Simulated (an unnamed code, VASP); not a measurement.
# Cross-check of Te2Mo between VASP and the unnamed code

Wanted: the spread between two codes on one cell, functional and k mesh. Of the first pair: The structure shown is the end of the unnamed-code relaxation below.

Calculated with the unnamed code; plane waves, with VASP 6.6.1 beside it; PBEsol.

### Step 1. The starting structure

The cell holds 3 atoms: 1 Mo and 2 Te. Its edges and angles: a = 3.491 Å, b = 3.491 Å, c = 31.000 Å, α = 90.0°, β = 90.0°, γ = 120.0°. Vacuum lies along c.

### Step 2. The unnamed code: relaxation, PBEsol

The unnamed code runs on its PAW soft_1 files.

This run makes the geometry at which the two programs are then compared.

The input, input.yaml:

```yaml
crystal:
  lattice:
    - [3.4909760873, 0.0, 0.0]
    - [-1.7454880436, 3.0232739756, 0.0]
    - [0.0, 0.0, 31.0]
  atoms:
    - { symbol: Mo, position: [0.3333333333, 0.6666666667, 0.3225806452] }
    - { symbol: Te, position: [0.6666666667, 0.3333333333, 0.3807536595] }
    - { symbol: Te, position: [0.6666666667, 0.3333333333, 0.2644076308] }
  periodic: [true, true, false]
kpoints:
  mp_grid: { grid: [9, 9, 1] }
hamiltonian:
  xc: pbesol
  pseudopotentials: { kind: paw, paw: { folder: soft_1 }, xc_functional: pbe }
scf:
  occupations: { method: fixed }
output:
  forces: true
  stress: true
  eigenvalues: true
  write_density: true
  write_potential: true
  elf: true
  volumetric_format: npy
relax:
  adjacent_minimum: "off"
  f_tol: 0.001
  max_steps: 60
  cell: { stress_2d_tol: 0.002 }
```

Run with:

```bash
dft run input.yaml --threads 4 --pin off --max-ram 16384MiB --backend cpu --events-out ev --progress --plain --runs-dir out
```

Numbers of over 12 decimals in the logs are rounded to 6 here.

What it wrote:

```text
Engine: dft, aarch64-unknown-linux-gnu
Pseudopotentials: kind: paw
Pseudopotential: Mo, paw, valence charge 14, recommended cutoff 420 eV (normal), soft_1/Mo.paw
Pseudopotential: Te, paw, valence charge 16, recommended cutoff 420 eV (normal), soft_1/Te.paw
Functional definition: PBEsol
  exchange = pbesol_x
  correlation = pbesol_c
Crystal: 3 atoms, lattice volume = 327.179 Å³
Basis set: ecut = 420 eV, 6373 PW (Γ), exchange–correlation on 48×48×432 points (8 copies of the dense FFT grid, shifted against one another)
Bands: 28, of which v1, the nominal top of the filled ones, is band 23 counted from 1 (22 counted from 0)
Symmetry: 12 space group operations
Space group: P-6m2 (ITA 187), of the structure as read, at distance tolerance 6.9e-5 Å
k-points: 12 of 81 (time reversal used)
Non-local potential: Mo, projectors of the file, l = 0: 3, l = 1: 2, l = 2: 2, l = 3: 1
Non-local potential: Te, projectors of the file, l = 0: 2, l = 1: 2, l = 2: 2, l = 3: 1
PAW form: soft (Blöchl's): semilocal exchange-correlation on the pseudo side does not see the compensation charge
PAW frozen core: Mo, regenerated for the run's functional, and the local potential with it (the file was generated under x = pbe(κ = 0.804, μ = 0.219515), c = pbe(β = 0.066725))
PAW frozen core: Te, regenerated for the run's functional, and the local potential with it (the file was generated under x = pbe(κ = 0.804, μ = 0.219515), c = pbe(β = 0.066725))
PAW one-centre angular grid: Mo, 590 points (default); XC on 64 Gauss nodes
PAW one-centre angular grid: Te, 590 points (default); XC on 64 Gauss nodes
Initial density: superposition of atomic densities (neutral atoms: chi_scale 0, normalization atom)
Initial wavefunctions: pseudopotential atomic-orbital guess
Functional: x = pbesol(κ = 0.804, μ = 0.123457), c = pbesol(β = 0.046)
SCF iter   1: F=—  HF=-18702.224144 eV  |F-HF|=—  |Δ(HF+E_count)|=         —  Δρ=2.40e-2  dr2=2.55e0  ethr=3.10e-3  ⟨swp⟩=7.4  Hψ=1716  notcnv=0  defer=33
preconditioner: auto → Resta (q_TF=auto, 1.967 Å⁻¹)  ε∞=2.2  [insulator: Δε(μ)=1.244 eV  Ē_g=7.813 eV  n_scr=18 (ndim 8)  ℏωp=8.7 eV  f_vac=0.744  ε∞_Penn≈2.2  vacuum switching on, ρ_ref=4.4e-3 e/Å³]
SCF iter   2: F=—  HF=-18701.737211 eV  |F-HF|=—  |Δ(HF+E_count)|=   4.87e-1  Δρ=1.31e-2  dr2=2.05e0  ethr=3.10e-3  ⟨swp⟩=4.1  Hψ=812  notcnv=0  defer=34
SCF iter   3: F=—  HF=-18701.577654 eV  |F-HF|=—  |Δ(HF+E_count)|=   1.60e-1  Δρ=1.02e-2  dr2=7.09e-1  ethr=3.10e-3  ⟨swp⟩=3.9  Hψ=549  notcnv=0  defer=35
SCF iter   4: F=—  HF=-18701.501380 eV  |F-HF|=—  |Δ(HF+E_count)|=   7.63e-2  Δρ=5.04e-3  dr2=1.37e-1  ethr=1.54e-3  ⟨swp⟩=2.4  Hψ=512  notcnv=0  defer=36
SCF iter   5: F=—  HF=-18701.484947 eV  |F-HF|=—  |Δ(HF+E_count)|=   1.64e-2  Δρ=6.47e-4  dr2=9.43e-4  ethr=2.98e-4  ⟨swp⟩=3.2  Hψ=541  notcnv=0  defer=36
SCF iter   6: F=—  HF=-18701.485277 eV  |F-HF|=—  |Δ(HF+E_count)|=   3.30e-4  Δρ=2.66e-4  dr2=1.18e-4  ethr=2.05e-6  ⟨swp⟩=4.2  Hψ=798  notcnv=0  defer=36
SCF iter   7: F=—  HF=-18701.485327 eV  |F-HF|=—  |Δ(HF+E_count)|=   4.97e-5  Δρ=1.02e-4  dr2=2.61e-5  ethr=2.58e-7  ⟨swp⟩=3.0  Hψ=702  notcnv=0  defer=36
SCF iter   8: F=—  HF=-18701.485408 eV  |F-HF|=—  |Δ(HF+E_count)|=   8.08e-5  Δρ=3.73e-5  dr2=3.69e-6  ethr=5.68e-8  ⟨swp⟩=3.9  Hψ=794  notcnv=0  defer=36
SCF iter   9: F=—  HF=-18701.485408 eV  |F-HF|=—  |Δ(HF+E_count)|=   8.31e-8  Δρ=9.62e-6  dr2=2.43e-7  ethr=8.03e-9  ⟨swp⟩=3.2  Hψ=652  notcnv=0  defer=36
SCF iter  10: F=-18701.485408 eV  HF=-18701.485408 eV  |F-HF|=8.22e-10  |Δ(HF+E_count)|=   2.48e-8  Δρ=1.54e-6  dr2=4.71e-9  ethr=2.17e-10  ⟨swp⟩=32.4  Hψ=4534  notcnv=0
SCF 1 converged in 10 iterations: F = -18701.485408 eV  dr2 = 4.71e-9
  greatest PAW one-centre occupation: 0.998 electrons in one spin orbital (limit 2), on the Mo atom at site 0 (counted from 0), in its partial waves of l = 0
relax step   1: F+E_penalty+E_count = -18701.48540759 eV  Δ(F+E_penalty+E_count) = +0.000e0 eV  max|allowed force component| = 5.810e-4 eV/Å  Δτ_max = 0.0000 Å  P = +0.001 N/m  Ω = 327.179 Å³  fix = [c, alpha, beta]  reactions: c +0.000 N/m  (10 SCF iters, dr2 threshold 1.00e-7 eV, accepted)
Initial density: handed on by an earlier stage of this run
Initial wavefunctions: pseudopotential atomic-orbital guess (no wavefunctions were taken with the density)
iter 1 solved again at ethr=1.45e-7 eV; its pass at ethr=3.10e-3 eV (dr2=6.68e-5 eV) is discarded
SCF iter   1: F=—  HF=-18701.485325 eV  |F-HF|=—  |Δ(HF+E_count)|=         —  Δρ=1.36e-6  dr2=4.67e-9  ethr=1.45e-7  ⟨swp⟩=6.8  Hψ=3151  notcnv=0  defer=36
eigensolver tolerance schedule: the retry pair's looser diagonalisation over-reported the residual by 14298.19 of it (diagonalisation noise at 2.03 of the residual, at the tolerance the schedule requests for it); recorded, not acted on — ethr = c·dr2/N_el stays at c = 1.0e-1
preconditioner: auto → Resta (q_TF=auto, 1.967 Å⁻¹)  ε∞=2.4  [insulator: Δε(μ)=1.203 eV  Ē_g=7.398 eV  n_scr=18 (ndim 8)  ℏωp=8.7 eV  f_vac=0.749  ε∞_Penn≈2.4  vacuum switching on, ρ_ref=4.0e-3 e/Å³]
SCF iter   2: F=—  HF=-18701.485408 eV  |F-HF|=—  |Δ(HF+E_count)|=   8.23e-5  Δρ=1.02e-6  dr2=4.44e-9  ethr=1.02e-11  ⟨swp⟩=7.3  Hψ=1400  notcnv=0  defer=36
SCF iter   3: F=—  HF=-18701.485408 eV  |F-HF|=—  |Δ(HF+E_count)|=   1.07e-9  Δρ=9.16e-7  dr2=7.77e-9  ethr=9.65e-12  ⟨swp⟩=3.2  Hψ=505  notcnv=0  defer=36
SCF iter   4: F=—  HF=-18701.485408 eV  |F-HF|=—  |Δ(HF+E_count)|=  3.24e-10  Δρ=1.44e-7  dr2=1.16e-10  ethr=9.65e-12  ⟨swp⟩=2.2  Hψ=404  notcnv=0  defer=36
SCF iter   5: F=—  HF=-18701.485408 eV  |F-HF|=—  |Δ(HF+E_count)|=  1.24e-10  Δρ=6.27e-8  dr2=2.10e-11  ethr=2.53e-13 (applied; sched 1.00e-12)  ⟨swp⟩=3.6  Hψ=573  notcnv=0  defer=36
SCF iter   6: F=—  HF=-18701.485408 eV  |F-HF|=—  |Δ(HF+E_count)|=  1.09e-11  Δρ=2.20e-8  dr2=2.06e-12  ethr=4.57e-14 (applied; sched 1.00e-12)  ⟨swp⟩=3.8  Hψ=772  notcnv=0  defer=36
SCF iter   7: F=—  HF=-18701.485408 eV  |F-HF|=—  |Δ(HF+E_count)|=  1.09e-11  Δρ=1.28e-8  dr2=4.63e-13  ethr=4.47e-15 (applied; sched 1.00e-12)  ⟨swp⟩=3.6  Hψ=723  notcnv=0  defer=36
SCF iter   8: F=-18701.485408 eV  HF=-18701.485408 eV  |F-HF|=4.00e-11  |Δ(HF+E_count)|=  4.00e-11  Δρ=3.65e-9  dr2=3.10e-14  ethr=1.00e-12  ⟨swp⟩=21.1  Hψ=2980  notcnv=0
SCF 2 converged in 8 iterations: F = -18701.485408 eV  dr2 = 3.10e-14
relax step   2: F+E_penalty+E_count = -18701.48540760 eV  Δ(F+E_penalty+E_count) = -1.324e-9 eV  max|allowed force component| = 5.623e-4 eV/Å  Δτ_max = 0.0000 Å  P = +0.001 N/m  Ω = 327.179 Å³  fix = [c, alpha, beta]  reactions: c +0.000 N/m  stress off target by 1.05e-3 N/m on what of the cell is left free  SCF on the basis re-selected at this cell (its energy is not comparable with the rows above)  (8 SCF iters)
basis re-selected at this cell: Δ(F+E_penalty+E_count) = -1.324e-9 eV, ΔP = -0.000 N/m vs the last step (what re-selecting the basis moved, of the pressure what is left beyond the Pulay correction that the steps carried, after the strain that the cell walked since its last selection, with what the two solves' SCF thresholds leave and, on support functions, any second-order correction that the steps lacked; it is no m [...]
SCF converged after 8 iterations
Free energy (F): -18701.485408 eV
Harris-Foulkes:  -18701.485408 eV  (|F-HF|=4.00e-11)
Internal energy: -18701.485408 eV  (E = F + TS)
E sigma→0 (E₀):  -18701.485408 eV
Fermi energy:    -4.926153 eV
--- Per-component energies (eV) ---
  E_band       = -1362.031562
  E_kinetic    = 769.490702
  E_local      = -111312.916891  (includes V_loc(G=0)·N_el)
  E_nonlocal   = 289.357431
  E_hartree    = 55136.018660
  E_xc         = -418.594376
  E_vxc        = -423.495774  (∫ρ·V_xc dr)
  E_paw        = -12343.532661  (= ΣΔE_a)
  E_vpaw       = -956.504566  (= ΣTr[D̂ρ^β])
  E_aug_tail   = 0.000224  (compensation charges beyond the density's cutoff)
  E_ewald      = 49177.732581
  E_core_change = 0.958922  (= ΣΔE_core)
  E_smearing   = -0.000000  (= −TS)
  E_closure    = -0.000000  (closes the sum)
  Σ components = -18701.485408   (vs F -18701.485408, Δ=0.00e0)
--- Forces (eV/Å), atoms counted from 1 ---
  atom   1  Mo     0.00000000     0.00000000     0.00000000
  atom   2  Te     0.00000000    -0.00000000     0.00056229
  atom   3  Te     0.00000000    -0.00000000    -0.00056229
  max |Σ_I F_I| component: 6.48e-17 eV/Å
--- 2D stress c σ (N/m, compression-positive) ---
        0.001048       0.000000       0.000000
        0.000000       0.001048       0.000000
        0.000000       0.000000       0.000000
  P = ½ c Tr σ = 0.0010 N/m
--- Band table (eV; the first three rows and the last of 12) ---
  k-point 0: bands = [... 19 lower, -6.5572, -5.7527, -5.7527, -5.4931, -1.6512 (-1.6512°), -1.6512 (-1.6512°), -1.3540, -1.3540, ... 1 higher]
  k-point 1: bands = [... 19 lower, -6.4089, -5.9788, -5.6652, -5.5016, -2.2999, -2.2805, -1.7293 (-1.7293°), -1.5158, ... 1 higher]
  k-point 2: bands = [... 19 lower, -6.4669, -6.0100, -5.9736, -5.6872, -3.2897, -2.6768, -2.4588, -1.2843, ... 1 higher]
  k-point 11: bands = [... 19 lower, -7.9772, -7.8621, -6.6998, -4.9262, -3.7230, -3.0723, -2.2462, -0.6512, ... 1 higher]
  ° read free of the cell's end (the report's vacuum.weakly_bound_levels)
--- Relaxed structure (1 steps of the walk, 1 accepted, 1 SCFs on fresh bases) ---
  F+E_penalty+E_count = -18701.48540760 eV   max|allowed force component| = 5.623e-4 eV/Å   (the final SCF, on the basis selected at the relaxed cell)
  cell:  # Å, volume = 327.1795 Å³
    - [3.490976, -2.8867589464264648e-11, 0.0]
    - [-1.745488, 3.023274, 0.0]
    - [0.0, 0.0, 31.0]
  atoms:
    - { symbol: Mo, position: [0.333333, 0.666667, 0.322581] }
    - { symbol: Te, position: [0.666667, 0.333333, 0.380754] }
    - { symbol: Te, position: [0.666667, 0.333333, 0.264408] }
```

Elapsed: 10 s, on 4 threads of Arm Neoverse V1, shared host; peak memory 0.63 GiB.

In the SCF lines HF is the Harris–Foulkes energy and dr2 the Hartree energy of the density residual, in eV; the loop may stop once dr2 is under the threshold and the program's other checks hold. Hψ counts applications of the Hamiltonian.

### Step 3. VASP: single point, PBEsol, relaxed cell, pair 1

The same cell, functional and mesh now go to VASP, with its own data sets.

Lines of VASP's logs that name or quote its potential files are left out.

The input, INCAR:

```
SYSTEM = Te2Mo
PREC = Accurate
ENCUT = 400
EDIFF = 1E-06
NELM = 120
ISMEAR = 0
SIGMA = 0.01
LREAL = .FALSE.
ALGO = Normal
GGA = PS
NBANDS = 19
LASPH = .TRUE.
LORBIT = 11
LWAVE = .FALSE.
LCHARG = .FALSE.
ISIF = 2
LDIPOL = .TRUE.
IDIPOL = 3
DIPOL = 0.5 0.5 0.323
LVHAR = .TRUE.
GGA_COMPAT = .FALSE.
EFERMI = MIDGAP
NELMDL = -8
KPAR = 2
```

The input, POSCAR:

```
Te2Mo
1.0
    3.4909760873      0.0000000000      0.0000000000
   -1.7454880436      3.0232739756      0.0000000000
    0.0000000000      0.0000000000     31.0000000000
Mo Te
1 2
Direct
    0.3333333333      0.6666666667      0.3225806452
    0.6666666667      0.3333333333      0.3807536595
    0.6666666667      0.3333333333      0.2644076308
```

The input, KPOINTS:

```
Automatic mesh
0
Gamma
9 9 1
0 0 0
```

PAW data sets: Mo_sv and Te (PBE family, release 64).

Run with:

```bash
mpirun -np 2 vasp_std
```

What it wrote:

```text
[banner, memory and clock lines left out]
running    2 mpi-ranks, on    1 nodes
 distrk:  each k-point on    1 cores,    2 groups
 distr:  one band on    1 cores,    1 groups

 POSCAR found type information on POSCAR MoTe
 POSCAR found :  2 types and       3 ions
|                                                                             |
|               ----> ADVICE to this user running VASP <----                  |
|                                                                             |
|     You enforced a specific xc type in the INCAR file but a different       |
|     [... a line on the potential file left out ...]
|     I HOPE YOU KNOW WHAT YOU ARE DOING!                                     |
|                                                                             |

 LDA part: xc-table for (Slater+PW92), standard interpolation
 POSCAR, INCAR and KPOINTS ok, starting setup
 FFT: planning ... GRIDC
 FFT: planning ... GRID_SOFT
 FFT: planning ... GRID
 WAVECAR not read
 entering main loop
       N       E                     dE             d eps       ncg     rms          rms(c)
DAV:   1     0.115200552050E+03    0.11520E+03   -0.11136E+04   648   0.813E+02
DAV:   2    -0.107401175796E+02   -0.12594E+03   -0.12424E+03   648   0.173E+02
DAV:   3    -0.202076371431E+02   -0.94675E+01   -0.94076E+01   666   0.435E+01
DAV:   4    -0.203785532748E+02   -0.17092E+00   -0.17053E+00   704   0.603E+00
DAV:   5    -0.203799958181E+02   -0.14425E-02   -0.14425E-02   608   0.613E-01
DAV:   6    -0.203800561866E+02   -0.60368E-04   -0.60368E-04   697   0.942E-02
DAV:   7    -0.203800567257E+02   -0.53917E-06   -0.53901E-06   608   0.890E-03
DAV:   8    -0.203800567422E+02   -0.16498E-07   -0.16303E-07   526   0.129E-03    0.165E+01
DAV:   9    -0.198960577815E+02    0.48400E+00   -0.43503E+00   482   0.122E+01    0.623E+00
DAV:  10    -0.198797451243E+02    0.16313E-01   -0.44060E+00   474   0.100E+01    0.461E+00
DAV:  11    -0.196165956375E+02    0.26315E+00   -0.12925E+00   471   0.590E+00    0.149E+00
DAV:  12    -0.196195608725E+02   -0.29652E-02   -0.10159E-01   568   0.170E+00    0.922E-01
DAV:  13    -0.196125222999E+02    0.70386E-02   -0.35755E-02   503   0.110E+00    0.202E-01
DAV:  14    -0.196124950651E+02    0.27235E-04   -0.12773E-03   560   0.214E-01    0.100E-01
[...]
DAV:  19    -0.196132526477E+02   -0.10914E-03   -0.87437E-06   568   0.107E-02    0.316E-03
DAV:  20    -0.196133282297E+02   -0.75582E-04   -0.49528E-06   504   0.757E-03    0.357E-03
DAV:  21    -0.196133536945E+02   -0.25465E-04   -0.43583E-07   458   0.249E-03    0.252E-03
DAV:  22    -0.196133685534E+02   -0.14859E-04   -0.43709E-07   448   0.212E-03    0.116E-03
DAV:  23    -0.196133741214E+02   -0.55681E-05   -0.11091E-07   386   0.165E-03    0.865E-04
DAV:  24    -0.196133772594E+02   -0.31379E-05   -0.88178E-08   395   0.860E-04    0.505E-04
DAV:  25    -0.196133785916E+02   -0.13322E-05   -0.15225E-08   316   0.525E-04    0.107E-04
DAV:  26    -0.196133795429E+02   -0.95130E-06   -0.15072E-08   328   0.374E-04
   1 F= -.19613380E+02 E0= -.19613380E+02  d E =0.000000E+00
```

OUTCAR, selected parts (step 3):

```text
ion  position               nearest neighbor table
   1  0.333  0.667  0.323-   2 2.70   2 2.70   2 2.70   3 2.70   3 2.70   3 2.70
   2  0.667  0.333  0.381-   1 2.70   1 2.70   1 2.70   3 3.61
   3  0.667  0.333  0.264-   1 2.70   1 2.70   1 2.70   2 3.61

  LATTYP: Found a hexagonal cell.
 ALAT       =     3.4909760873
 C/A-ratio  =     8.8800379105

 Subroutine GETGRP returns: Found 12 space group operations
 (whereof  6 operations were pure point group operations)

The static configuration has the point symmetry C_3v.
 The point group associated with its full space group is D_3h.

 Found     12 irreducible k-points:

   k-points           NKPTS =     12   k-points in BZ     NKDIM =     12   number of bands    NBANDS=     19

   dimension x,y,z NGX =    24 NGY =   24 NGZ =  210
   dimension x,y,z NGXF=    48 NGYF=   48 NGZF=  420

   ENCUT  =  400.0 eV  29.40 Ry    5.42 a.u.   5.69  5.69 50.55*2*pi/ulx,y,z

   NELECT =      26.0000    total number of electrons

 k-points in reciprocal lattice and weights: Automatic mesh
   0.00000000  0.00000000  0.00000000       0.012
   0.11111111  0.00000000  0.00000000       0.074
   0.22222222  0.00000000  0.00000000       0.074
   0.33333333 -0.00000000  0.00000000       0.074
   0.44444444  0.00000000  0.00000000       0.074
   0.11111111  0.11111111  0.00000000       0.074
   0.22222222  0.11111111  0.00000000       0.148
   0.33333333  0.11111111  0.00000000       0.148
   0.44444444  0.11111111  0.00000000       0.074
   0.22222222  0.22222222  0.00000000       0.074
   0.33333333  0.22222222  0.00000000       0.148
   0.33333333  0.33333333  0.00000000       0.025

 dipolmoment           0.000000      0.000000      0.000003 electrons x Angstroem

 average (electrostatic) potential at core
       1 -83.1069       2 -95.8489       3 -95.8490

 E-fermi :  -1.4083

 k-point     1 :       0.0000    0.0000    0.0000
  band No.  band energies     occupation
    ...
      9      -3.6464      2.00000
     10      -3.6464      2.00000
     11      -2.8386      2.00000
     12      -2.8386      2.00000
     13      -2.5724      2.00000
     14       1.2764      0.00000
     15       1.2764      0.00000
     16       1.5787      0.00000
     17       1.5787      0.00000
     18       2.3136      0.00000
    ...

 k-point     2 :       0.1111    0.0000    0.0000
  band No.  band energies     occupation
    ...
      9      -4.0293      2.00000
     10      -3.4975      2.00000
     11      -3.0649      2.00000
     12      -2.7437      2.00000
     13      -2.5808      2.00000
     14       0.6264      0.00000
     15       0.6488      0.00000
     16       1.2010      0.00000
     17       1.4129      0.00000
     18       2.5744      0.00000
    ...

 k-point     3 :       0.2222    0.0000    0.0000
  band No.  band energies     occupation
    ...
      9      -4.8070      2.00000
     10      -3.5535      2.00000
     11      -3.0968      2.00000
     12      -3.0420      2.00000
     13      -2.7676      2.00000
     14      -0.3655      0.00000
     15       0.2461      0.00000
     16       0.4678      0.00000
     17       1.6461      0.00000
     18       3.0844      0.00000
    ...

  Total       -0.0397176     -0.0397176      0.0131068     -0.0000000      0.0000000      0.0000000
  in kB       -0.1944944     -0.1944944      0.0641833     -0.0000000      0.0000000      0.0000000
  external PRESSURE =      -0.1082685 kB  Pullay stress =       0.0000000 kB

  energy-cutoff  :      400.00
  volume of cell :      327.18
      direct lattice vectors                 reciprocal lattice vectors
     3.490976087  0.000000000  0.000000000     0.286452836  0.165383622  0.000000000
    -1.745488044  3.023273976  0.000000000     0.000000000  0.330767244  0.000000000
     0.000000000  0.000000000 31.000000000     0.000000000  0.000000000  0.032258065

 POSITION                                       TOTAL-FORCE (eV/Angst)
 -----------------------------------------------------------------------------------
     -0.00000      2.01552     10.00000        -0.000000     -0.000000     -0.000000
      1.74549      1.00776     11.80336         0.000000      0.000000      0.032523
      1.74549      1.00776      8.19664         0.000000      0.000000     -0.032523
 -----------------------------------------------------------------------------------
    total drift:                                0.000000     -0.000000      0.000039

  FREE ENERGIE OF THE ION-ELECTRON SYSTEM (eV)
  ---------------------------------------------------
  free  energy   TOTEN  =       -19.6133795429 eV

  energy  without entropy=      -19.6133795429  energy(sigma->0) =      -19.61337954

 vacuum level on the upper side and lower side of the slab         2.930         2.930

 total charge
# of ion       s       p       d       tot
------------------------------------------
    1        2.259   6.153   4.009  12.421
    2        1.384   1.986   0.064   3.434
    3        1.384   1.986   0.064   3.434
--------------------------------------------------
tot          5.028  10.125   4.137  19.289

[... 3 further parts left out ...]
```

The run ends at a pressure of -0.01 GPa, with forces up to 0.033 eV/Å.

### Step 4. Comparison

Known differences besides the potentials themselves: fixed occupations in the unnamed code, narrow Gaussian smearing in VASP; the unnamed code cuts the interaction across the vacuum, VASP repeats the sheet with a dipole correction (LDIPOL); the data sets hold 46 valence electrons in the unnamed code (on its PAW soft_1 files) and 26 in VASP; the cutoff is 420 eV in the unnamed code and 400 eV in VASP; the unnamed code makes its cores anew for this functional, VASP keeps those of its PBE data sets. Total energies have different zeros and are not compared.

Both answers:

```
              quantity  unnamed  VASP  difference
gap on the k mesh (eV)   1.203  1.202      +0.001
```

The largest component of a force difference here is 32 meV/Å. A gap on the mesh is an upper bound, since the band edges may lie between its points. Where the cell holds vacuum, a pressure given here is an average over it and none of the material.

(Continued in part 2 of 2.)

[Lines on the potential files, build, host, timing and source positions are cut from VASP's logs without a mark.]

[Logs are printed without paths, hosts, clocks, repeated set-up lines and the standing remarks that a program may print on its own settings, such as how far it seeks lower states.]

[Hosts, paths, dates, database ids (printed as entryN), source tags and the programs' standing remarks are cut or masked in the printed files.]

[VASP runs that did not converge can be left out without a line of their own.]
